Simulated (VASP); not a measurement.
# Li6SiS2N2 in VASP: notebook, part 2 of 2

VASP 6.6.1. Earlier steps stand in the parts before.

### 4 Molecular dynamics, PBE+D3(BJ)

This run uses another cell than the first one, of 15.45 Å³/atom.

Input file INCAR:

```
SYSTEM = Li6SiS2N2
  PREC = Accurate
  ENCUT = 520
  EDIFF = 1E-5
  ISMEAR = -1
  SIGMA = 0.112
  LREAL = Auto
  LASPH = .TRUE.
  NELM = 100
  ALGO = Normal
  ISIF = 2
  LWAVE = .FALSE.
  LCHARG = .FALSE.
  GGA = PE
  IVDW = 12
  NBANDS = 61
  ISYM = 0
  IBRION = 0
  NSW = 40
  POTIM = 1.5
  TEBEG = 1300.0
  TEEND = 1300.0
  NELMIN = 4
  RANDOM_SEED = 10862 0 0
  MDALGO = 3
  LANGEVIN_GAMMA = 30 30 30 30
```

Input file KPOINTS:

```
Automatic mesh
0
Gamma
  1 1 1
  0.25 0.25 0.25
```

Input file POSCAR:

```
Li6SiS2N2
1.0
    7.0575940000      0.2300220000     -0.0127870000
    0.2300220000      6.8226690000     -0.2070970000
   -0.0127870000     -0.2070970000      7.0752940000
Si S Li N
2 4 12 4
Direct
    0.3798526959      0.7952409645      0.7099059378
    0.9884282053      0.6788786931      0.0876245083
    0.9318151038      0.3744659782      0.0517991321
    0.7994059312      0.8597102004      0.3114878449
    0.8354153902      0.8125425542      0.8483683566
    0.2556341879      0.4896812391      0.4922034543
    0.7148704882      0.4173848179      0.7819474619
    0.2105745119      0.3992217592      0.8063607643
    0.5959233128      0.0594742688      0.0234663682
    0.0221294882      0.2503599900      0.4908245864
    0.7484945458      0.2628195439      0.3023366862
    0.5167000116      0.6036854710      0.0530725531
    0.0574537916      0.7504221317      0.6241949656
    0.5144674111      0.3333922045      0.5892179407
    0.8398989960      0.0896307961      0.7370428092
    0.1343370911      0.0004375904      0.0516425847
    0.7728022725      0.5962954704      0.4396556594
    0.1852899626      0.7543866776      0.3665017274
    0.2658650652      0.9547540523      0.5794384430
    0.7689336147      0.3015439430      0.5623367312
    0.7005182518      0.2899121192      0.0236383272
    0.2225538665      0.7557837433      0.0865985083
```

Potentials or basis: VASP PAW PBE potentials, release 64 (Si, S, Li_sv, N).

The run is started by

```
> cat potpaw_PBE.64/Si/POTCAR potpaw_PBE.64/S/POTCAR potpaw_PBE.64/Li_sv/POTCAR potpaw_PBE.64/N/POTCAR > POTCAR
> mpirun -np 1 vasp_std > vasp.out
```

OUTCAR:

```text
SYSTEM = Li6SiS2N2
   PREC = Accurate
   ENCUT = 520
   EDIFF = 1E-5
   ISMEAR = -1
   LREAL = Auto
   LASPH = .TRUE.
   NELM = 100
   ISIF = 2
   GGA = PE
   IVDW = 12
   ISYM = 0
   IBRION = 0
   NSW = 40
   POTIM = 1.5
   TEBEG = 1300.0
   NELMIN = 4
 IVDW          = 12

 ion  position               nearest neighbor table
   1  0.380  0.795  0.710-  19 1.64  13 2.39   6 2.71  18 2.80
   2  0.988  0.679  0.088-  22 1.77   3 2.14   5 2.21   4 2.32  18 2.46  16 2.51
   3  0.932  0.374  0.052-  21 1.77   2 2.14  11 2.39   7 2.46   8 2.65
   4  0.799  0.860  0.311-  17 2.08   2 2.32
   5  0.835  0.813  0.848-  15 2.10   2 2.21  13 2.24   9 2.58
   6  0.256  0.490  0.492-  18 2.09  14 2.18  13 2.34   8 2.37  10 2.40   1 2.71
   7  0.715  0.417  0.782-  20 1.73  21 1.97  14 2.05  15 2.36   3 2.46  12 2.60
[... 528 lines left out ...]
--------------------------------------- Ionic step       40  -------------------------------------------

 number of electron      87.9999990 magnetization

 Free energy of the ion-electron system (eV)
  ---------------------------------------------------
  ext. energy  EPLUGINS =         0.00000000
  ---------------------------------------------------
  free energy    TOTEN  =       -91.86670952 eV

  energy without entropy =      -91.82235070  energy(sigma->0) =      -91.84453011

 E-fermi :   3.2578     XC(G=0):  -8.2673

 val. band max:        2.8026811109   @ k =   0.2500   0.2500   0.2500
 cond. band min:       3.7012946769   @ k =   0.2500   0.2500   0.2500
 fundamental gap:      0.8986135660
 Fermi energy:         3.2578338719

 k-point     1 :       0.2500    0.2500    0.2500
  band No.  band energies     occupation
      1     -44.4533      2.00000
      2     -44.4345      2.00000
      3     -43.5781      2.00000
      4     -43.3266      2.00000
      5     -43.2982      2.00000
      6     -42.9158      2.00000
[... 48 lines left out ...]
     55       6.9709      0.00000
     56       7.1127      0.00000
 [bands above 56 left out]

------------------------ aborting loop because EDIFF is reached ----------------------------------------

 Edisp (eV)   -4.73537

 E8    (eV) :    -1.8351
[... 51 lines left out ...]
  ENERGY OF THE ELECTRON-ION-THERMOSTAT SYSTEM (eV)
  ---------------------------------------------------
% ion-electron   TOTEN  =       -96.602076  see above
  kinetic energy EKIN   =         3.673601
  kin. lattice  EKIN_LAT=         0.000000  (temperature 1291.82 K)
  nose potential ES     =         0.000000
  nose kinetic   EPS    =         0.000000
  ---------------------------------------------------
  total energy   ETOTAL =       -92.928475 eV
```

OSZICAR:

```text
N       E                     dE             d eps       ncg     rms          rms(c)
DAV:   1     0.698909234910E+03    0.69891E+03   -0.36782E+04   122   0.145E+03
DAV:   2     0.125953737543E+02   -0.68631E+03   -0.64046E+03   138   0.368E+02
[... 365 lines left out ...]
DAV:   3    -0.918667664647E+02   -0.48974E-02   -0.56420E-02   212   0.878E-01    0.355E-01
DAV:   4    -0.918667640721E+02    0.23926E-05   -0.12532E-03   164   0.159E-01    0.239E-01
DAV:   5    -0.918667038445E+02    0.60228E-04   -0.27486E-04   172   0.725E-02    0.118E-01
DAV:   6    -0.918667069378E+02   -0.30933E-05   -0.18668E-04   164   0.489E-02    0.440E-02
DAV:   7    -0.918667095165E+02   -0.25787E-05   -0.28307E-05   108   0.196E-02
     40 T=  1292. E= -.92928475E+02 F= -.96602076E+02 E0= -.96579896E+02  EK= 0.36736E+01 SP= 0.00E+00 SK= 0.00E+00
```

Wall time 9 min (1 thread of AMD EPYC 9R45 (Zen 5), shared host); peak memory 0.44 GiB.

What came out:

```
Dispersion energy per atom : -0.215 eV
```

The path:
| step | potential energy change (eV) | largest force (eV/Å) | pressure (GPa) | volume (Å³) | temperature (K) |
| --- | --- | --- | --- | --- | --- |
| 1 | 0.0000 | 2.9863 | -0.27 | 340.01 | 1379 |
| 2 | -0.2640 | 2.6012 | -0.20 | 340.01 | 1508 |
| 3 | -0.4900 | 2.2049 | -0.12 | 340.01 | 1611 |
| 4 | -0.6965 | 2.3052 | 0.02 | 340.01 | 1656 |
| 5 | -0.8138 | 2.4195 | 0.18 | 340.01 | 1578 |
| 6 | -0.8765 | 2.4963 | 0.34 | 340.01 | 1520 |
| 7 | -0.9475 | 2.4151 | 0.45 | 340.01 | 1565 |
| 8 | -1.0311 | 2.8605 | 0.51 | 340.01 | 1622 |
| 9 | -1.1272 | 3.0896 | 0.51 | 340.01 | 1636 |
| 10 | -1.2296 | 2.9834 | 0.48 | 340.01 | 1768 |
| 11 | -1.3315 | 2.7839 | 0.34 | 340.01 | 1877 |
| 12 | -1.3872 | 2.7545 | 0.17 | 340.01 | 1773 |
| 13 | -1.4317 | 2.6085 | -0.02 | 340.01 | 1691 |
| 14 | -1.4173 | 2.2769 | -0.23 | 340.01 | 1680 |
| 15 | -1.3086 | 2.8205 | -0.43 | 340.01 | 1734 |
| 16 | -1.2242 | 3.4783 | -0.70 | 340.01 | 1677 |
| 17 | -1.1671 | 3.6859 | -1.12 | 340.01 | 1533 |
| 18 | -1.1593 | 3.5775 | -1.56 | 340.01 | 1452 |
| 19 | -1.1702 | 3.3140 | -2.06 | 340.01 | 1419 |
| 20 | -1.2174 | 3.2597 | -2.44 | 340.01 | 1460 |
| 21 | -1.2778 | 3.0008 | -2.75 | 340.01 | 1455 |
| 22 | -1.3153 | 2.5508 | -2.96 | 340.01 | 1357 |
| 23 | -1.3323 | 2.4861 | -3.11 | 340.01 | 1316 |
| 24 | -1.3340 | 2.4639 | -3.17 | 340.01 | 1255 |
| 25 | -1.3194 | 2.3983 | -3.16 | 340.01 | 1166 |
| 26 | -1.2886 | 2.3036 | -3.09 | 340.01 | 1167 |
| 27 | -1.2291 | 2.3977 | -3.02 | 340.01 | 1103 |
| 28 | -1.1907 | 2.6286 | -2.86 | 340.01 | 1092 |
| 29 | -1.1542 | 2.8025 | -2.65 | 340.01 | 1114 |
| 30 | -1.1240 | 2.8990 | -2.42 | 340.01 | 1113 |
| 31 | -1.0896 | 3.0542 | -2.13 | 340.01 | 1148 |
| 32 | -1.0302 | 3.8436 | -1.82 | 340.01 | 1156 |
| 33 | -0.9911 | 4.3941 | -1.50 | 340.01 | 1227 |
| 34 | -0.9043 | 4.8615 | -1.20 | 340.01 | 1363 |
| 35 | -0.7727 | 5.1593 | -0.86 | 340.01 | 1380 |
| 36 | -0.5788 | 5.0011 | -0.51 | 340.01 | 1256 |
| 37 | -0.3821 | 4.4678 | -0.24 | 340.01 | 1128 |
| 38 | -0.1478 | 4.0724 | 0.15 | 340.01 | 1167 |
| 39 | 0.0693 | 4.5335 | 0.45 | 340.01 | 1245 |
| 40 | 0.2365 | 5.3139 | 0.75 | 340.01 | 1292 |

Caveat: the k points lie up to 0.92 Å⁻¹ apart, too coarse for converged energies, forces and pressures; the cutoff is under 1.25 times the usual one of these potentials, so pressure, stress and relaxed cells hold a basis-set (Pulay) error.
